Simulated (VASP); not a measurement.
# SrCd (Pm-3m) in VASP: vibrations by perturbation theory with PBEsol

Aim: the vibrations by perturbation theory of SrCd with PBEsol.

All numbers are computed with VASP 6.6.1; they aren't measurements. Logs are shortened: lines on timing, memory, paths and dates and some standing lists are left out, and cuts for length are marked.

### 1 The cell of the first run

It takes space group Pm-3m (No. 221, cubic). Conventional cell: a = 3.973 Å, b = 3.973 Å, c = 3.973 Å, α = 90.00°, β = 90.00°, γ = 90.00°. Within 4.5 Å of Sr (site symmetry m-3m) lie 8 Cd at 3.44 Å and 6 Sr at 3.97 Å. Within 4.5 Å of Cd (site symmetry m-3m) lie 8 Sr at 3.44 Å and 6 Cd at 3.97 Å.

### 2 Vibrations by perturbation theory, PBEsol

File INCAR:

```
SYSTEM = SrCd
ALGO = Normal
EDIFF = 1E-8
ENCUT = 520
GGA = PS
IBRION = 8
ISIF = 2
ISMEAR = 0
LASPH = .TRUE.
LCHARG = .FALSE.
LREAL = .FALSE.
LWAVE = .FALSE.
NBANDS = 18
NELM = 100
NSW = 1
PREC = Accurate
SIGMA = 0.15
```

File KPOINTS:

```
k-points
0
G
  8 8 8
  0 0 0
```

File POSCAR:

```
SrCd
1.0
    3.9725378878      0.0000000000      0.0000000000
    0.0000000000      3.9725378878      0.0000000000
    0.0000000000      0.0000000000      3.9725378878
Sr Cd
1 1
Direct
    0.0000000000      0.0000000000      0.0000000000
    0.5000000000      0.5000000000      0.5000000000
```

Potentials or basis: VASP PAW PBE potentials, release 64 (Sr_sv, Cd).

Command:

```console
$ cat potpaw_PBE.64/Sr_sv/POTCAR potpaw_PBE.64/Cd/POTCAR > POTCAR
$ mpirun -np 1 vasp_std > vasp.out
```

OUTCAR:

```text
SYSTEM = SrCd
   EDIFF = 1E-8
   ENCUT = 520
   GGA = PS
   IBRION = 8
   ISIF = 2
   ISMEAR = 0
   LASPH = .TRUE.
   LREAL = .FALSE.
   NELM = 100
   NSW = 1
   PREC = Accurate

 ion  position               nearest neighbor table
   1  0.000  0.000  0.000-   2 3.44   2 3.44   2 3.44   2 3.44   2 3.44   2 3.44   2 3.44   2 3.44

   2  0.500  0.500  0.500-   1 3.44   1 3.44   1 3.44   1 3.44   1 3.44   1 3.44   1 3.44   1 3.44

  LATTYP: Found a simple cubic cell.
 ALAT       =     3.9725378878

  Lattice vectors:

 A1 = (   3.9725378878,   0.0000000000,   0.0000000000)
 A2 = (   0.0000000000,   3.9725378878,   0.0000000000)
 A3 = (   0.0000000000,   0.0000000000,   3.9725378878)

Analysis of symmetry for initial positions (statically):
=====================================================================
 Subroutine PRICEL returns:
 Original cell was already a primitive cell.

 Routine SETGRP: Setting up the symmetry group for a
 simple cubic supercell.

 Subroutine GETGRP returns: Found 48 space group operations
 (whereof 48 operations were pure point group operations)
 out of a pool of 48 trial point group operations.

The static configuration has the point symmetry O_h .

Analysis of symmetry for dynamics (positions and initial velocities):
=====================================================================
 Subroutine PRICEL returns:
 Original cell was already a primitive cell.

 Routine SETGRP: Setting up the symmetry group for a
 simple cubic supercell.

 Subroutine GETGRP returns: Found 48 space group operations
 (whereof 48 operations were pure point group operations)
 out of a pool of 48 trial point group operations.

The dynamic configuration has the point symmetry O_h .

 Subroutine INISYM returns: Found 48 space group operations
 (whereof 48 operations are pure point group operations),
 and found     1 'primitive' translations

----------------------------------------------------------------------------------------

                                     Primitive cell

  volume of cell :      62.6908

  direct lattice vectors                    reciprocal lattice vectors
     3.972537888  0.000000000  0.000000000     0.251728247  0.000000000  0.000000000
     0.000000000  3.972537888  0.000000000     0.000000000  0.251728247  0.000000000
     0.000000000  0.000000000  3.972537888     0.000000000  0.000000000  0.251728247

  length of vectors
     3.972537888  3.972537888  3.972537888     0.251728247  0.251728247  0.251728247

  position of ions in fractional coordinates (direct lattice)
     0.000000000  0.000000000  0.000000000
     0.500000000  0.500000000  0.500000000

  ion indices of the primitive-cell ions
   primitive index   ion index
                 1           1
                 2           2

----------------------------------------------------------------------------------------

 KPOINTS: k-points

Automatic generation of k-mesh.
 Grid dimensions read from file:
 generate k-points for:    8    8    8

 Generating k-lattice:

  Cartesian coordinates                     Fractional coordinates (reciprocal lattice)
[... 76 lines left out ...]
   EFERMI_NEDOS =   21; number of points for ismear=-14 and -15
   IALGO  =     38    algorithm
   IMIX   =      4    mixing-type and parameters
     AMIX     =   0.40;   BMIX     =  1.00
     AMIX_MAG =   1.60;   BMIX_MAG =  1.00
  volume/ion in A,a.u.               =      31.35       211.53
  Fermi-wavevector in a.u.,A,eV,Ry     =   1.154731  2.182126 18.142074  1.333405
  Thomas-Fermi vector in A             =   2.291366
   LORBIT       =      0    0 simple, 1 ext, 2 COOP (PROOUT), +10 PAW based schemes
   GGA     = PS    functional components
   LHFCALC =     F    Hartree Fock is set to
   AEXX    =    0.0000 exact exchange contribution
   IVDW    =     0    specifies the selected vdW correction
   LEPSILON=     F    determine dielectric tensor
   LRPA    =     F    only Hartree local field effects (RPA)
 non-spin polarized calculation
 Gauss-broadening in eV      SIGMA  =   0.15
  energy-cutoff  :      520.00
  volume of cell :       62.69
 maximum number of plane-waves:      1743
 NGX is ok and might be reduce to    30
   NGX = 15   NGY = 15   NGZ = 15

--------------------------------------- Ionic step        1  -------------------------------------------

 number of electron      22.0000008 magnetization

 Free energy of the ion-electron system (eV)
  ---------------------------------------------------
  ext. energy  EPLUGINS =         0.00000000
  ---------------------------------------------------
  free energy    TOTEN  =        -3.67926460 eV

  energy without entropy =       -3.66060225  energy(sigma->0) =       -3.66993342

 E-fermi :   2.2815     XC(G=0):  -9.3827

 val. band max:        2.2700818408   @ k =   0.2500   0.1250   0.0000
 cond. band min:       2.3166287772   @ k =   0.3750   0.3750   0.1250
 fundamental gap:      0.0465469364
 Fermi energy:         2.2815049915

 k-point     1 :       0.0000    0.0000    0.0000
  band No.  band energies     occupation
      1     -33.3699      2.00000
      2     -15.3283      2.00000
      3     -15.3283      2.00000
      4     -15.3283      2.00000
      5      -6.3840      2.00000
      6      -6.3840      2.00000
[... 481 lines left out ...]
      5      -6.3607      2.00000
      6      -6.2877      2.00000
[... 10 lines left out ...]
     17       8.7019      0.00000
     18       9.2592      0.00000

 [... further k-points ...]

------------------------ aborting loop because EDIFF is reached ----------------------------------------

  FORCE on cell =-STRESS in cart. coord.  units (eV):
  Direction    XX          YY          ZZ          XY          YZ          ZX
  --------------------------------------------------------------------------------------
  -------------------------------------------------------------------------------------
  Total        0.0352958      0.0352958      0.0352958     -0.0000000      0.0000000      0.0000000
  in kB        0.9020479      0.9020479      0.9020479     -0.0000000      0.0000000      0.0000000
  external PRESSURE =       0.9020479 kB  Pullay stress =       0.0000000 kB

 VOLUME and BASIS-vectors are now :
 -----------------------------------------------------------------------------
  energy-cutoff  :      520.00
  volume of cell :       62.69
      direct lattice vectors                 reciprocal lattice vectors
     3.972537888  0.000000000  0.000000000     0.251728247  0.000000000  0.000000000
     0.000000000  3.972537888  0.000000000     0.000000000  0.251728247  0.000000000
     0.000000000  0.000000000  3.972537888     0.000000000  0.000000000  0.251728247

 POSITION                                       TOTAL-FORCE (eV/Angst)
 -----------------------------------------------------------------------------------
      0.00000      0.00000      0.00000         0.000000      0.000000      0.000000
      1.98627      1.98627      1.98627         0.000000      0.000000      0.000000
 -----------------------------------------------------------------------------------
    total drift:                                0.000000      0.000000      0.000000

  FREE ENERGIE OF THE ION-ELECTRON SYSTEM (eV)
  ---------------------------------------------------
  free  energy   TOTEN  =        -3.6792645954 eV

  energy  without entropy=       -3.6606022488  energy(sigma->0) =       -3.66993342

[... ionic steps 2 to 3 ...]

--------------------------------------- Ionic step        4  -------------------------------------------

------------------------ aborting loop because EDIFF is reached ----------------------------------------

[... ionic steps 5 to 6 ...]

--------------------------------------- Ionic step        7  -------------------------------------------

 Free energy of the ion-electron system (eV)
  ---------------------------------------------------
  ---------------------------------------------------
  free energy    TOTEN  =        -0.42959863 eV

  energy without entropy =       -0.42959863

------------------------ aborting loop because EDIFF is reached ----------------------------------------

 INTERNAL STRAIN TENSOR  FOR ION    2  DIRECTION 1   (eV/Angst):
 -----------------------------------------------------------------------------
    -0.00272  0.00000  0.00000
     0.00000  0.00402 -0.00000
     0.00000 -0.00000  0.00402

 INTERNAL STRAIN TENSOR FOR ION    2 for displacements in x,y,z  (eV/Angst):
          X           Y           Z          XY          YZ          ZX
  --------------------------------------------------------------------------------
  x     0.00000     0.00000     0.00000     0.00000     0.00000     0.00000
  y     0.00000     0.00000     0.00000     0.00000     0.00000     0.00000
  z     0.00000     0.00000     0.00000     0.00000     0.00000     0.00000

 SECOND DERIVATIVES (NOT SYMMETRIZED)
 ------------------------------------
               1X          1Y          1Z          2X          2Y          2Z
  1X    -2.088020   -0.000000   -0.000000    2.088020    0.000000    0.000000
  1Y    -0.000000   -2.088020   -0.000000    0.000000    2.088020    0.000000
  1Z    -0.000000   -0.000000   -2.088020    0.000000    0.000000    2.088020
  2X     2.104489   -0.000000   -0.000000   -2.104489    0.000000    0.000000
  2Y    -0.000000    2.104489   -0.000000    0.000000   -2.104489    0.000000
  2Z    -0.000000   -0.000000    2.104489    0.000000    0.000000   -2.104489

 Eigenvectors and eigenvalues of the dynamical matrix
 ----------------------------------------------------

   1 f  =    3.224857 THz    20.262373 2PiTHz  107.569642 cm-1    13.336930 meV
             X         Y         Z           dx          dy          dz
      0.000000  0.000000  0.000000     0.748353   -0.000000    0.000000
      1.986269  1.986269  1.986269    -0.663300    0.000000    0.000000
[... 21 lines left out ...]
   6 f/i=    0.006288 THz     0.039511 2PiTHz    0.209755 cm-1     0.026006 meV
             X         Y         Z           dx          dy          dz
      0.000000  0.000000  0.000000     0.580507   -0.320903   -0.000000
      1.986269  1.986269  1.986269     0.654944   -0.362052    0.000000

--------------------------------------------------------------------------------------------------------

 ELASTIC MODULI CONTR FROM IONIC RELAXATION (kBar)
 Direction    XX          YY          ZZ          XY          YZ          ZX
 --------------------------------------------------------------------------------
 XX           0.0000      0.0000      0.0000      0.0000      0.0000      0.0000
 YY           0.0000      0.0000      0.0000      0.0000      0.0000      0.0000
 ZZ           0.0000      0.0000      0.0000      0.0000      0.0000      0.0000
 XY           0.0000      0.0000      0.0000      0.0000      0.0000      0.0000
 YZ           0.0000      0.0000      0.0000      0.0000      0.0000      0.0000
 ZX           0.0000      0.0000      0.0000      0.0000      0.0000      0.0000
 --------------------------------------------------------------------------------
```

Wall time 2.8 min (1 thread of Intel Xeon Platinum 8559C (Emerald Rapids), shared host); peak memory 0.35 GiB.

What came out:

| Item | Value |
| --- | --- |
| Highest phonon frequency at Γ | 108 cm⁻¹ |

Phonon frequencies in cm⁻¹ (negative: imaginary):
```csv
q point,frequencies
"(0.000, 0.000, 0.000)",0 0 0 108 108 108
```

Caveat: the PAW data sets were made with another functional, which shifts forces and pressure a little.
